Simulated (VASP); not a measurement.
Data:

```yaml
crystal:
  lattice:
    - [0.00000, 2.99400, 2.99400]
    - [2.99400, 0.00000, 2.99400]
    - [2.99400, 2.99400, 0.00000]
  atoms:
    - { symbol: Hg, position: [0.00000, 0.00000, 0.00000] }
    - { symbol: S, position: [0.25000, 0.25000, 0.25000] }
```

These are MS2 meta-GGA, VASP's PBE PAW potentials (set 64) (plane waves; VASP) values and carry that method's errors. Settings: 520 eV cut-off, 11×11×11 Γ-centred mesh, first-order Methfessel-Paxton smearing of 0.10 eV, potentials Hg S.

Unless said otherwise, spin-orbit coupling is left out, though it shifts the bands of the heavy elements here.

Task: Predict the energy per atom (σ→0), pressure, band gap (on the k-mesh) with the smallest direct gap where there is one.

Result: 
```
Item                                                         Value
------------------------  ----------------------------------------
band gap (on the k-mesh)  none (metal, semimetal or under 0.01 eV)
energy per atom (σ→0)                                5.072 eV/atom
pressure                                                 -1.61 GPa
```

Only differences to runs with the same potentials and settings are physical.

The compound is HgS in the zinc blende structure, metacinnabar; cinnabar is the stable form. This cell is one point of a volume scan, at 1.03 of the reference volume.
